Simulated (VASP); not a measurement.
# TePb (relaxed from the h-BN structure): computed properties

The numbers are results of r2SCAN meta-GGA, VASP's PBE PAW potentials (set 64) (plane waves; VASP), not measurements.

```
Property                                                                                                            Result
---------------------------------------------  ---------------------------------------------------------------------------
space group                                                                                                 P6_3/mmc (194)
cell                                           a = 5.308 Å, b = 5.308 Å, c = 14.054 Å, α = 90.00°, β = 90.00°, γ = 120.00°
band gap (over mesh and band path)                                                                                 0.37 eV
smallest direct gap (over mesh and band path)                                                                      0.37 eV
band-edge character                                                                                         direct, H to H
```

```cif
data_Pb2Te2
_chemical_formula_sum 'Pb2 Te2'
_space_group_name_H-M_alt 'P 1'
_space_group_IT_number 1
_cell_length_a 5.30811
_cell_length_b 5.30811
_cell_length_c 14.05414
_cell_angle_alpha 90.000
_cell_angle_beta 90.000
_cell_angle_gamma 120.000
loop_
_space_group_symop_operation_xyz
  'x, y, z'
loop_
_atom_site_label
_atom_site_type_symbol
_atom_site_fract_x
_atom_site_fract_y
_atom_site_fract_z
_atom_site_occupancy
Pb1 Pb 0.33333 0.66667 0.25000 1
Pb2 Pb 0.66667 0.33333 0.75000 1
Te1 Te 0.33333 0.66667 0.75000 1
Te2 Te 0.66667 0.33333 0.25000 1
```

Unless said otherwise, spin-orbit coupling is left out, though it shifts the bands of the heavy elements here.

The cell is a hypothetical layered crystal: two flat layers, half of c apart, repeat along c, and the symmetry keeps them flat. They lie so far apart that they hardly interact: c is not a meaningful equilibrium spacing, the gap is in effect that of a single flat layer, and the band edges at H hardly differ from those at K. Real PbTe has the rock-salt structure.
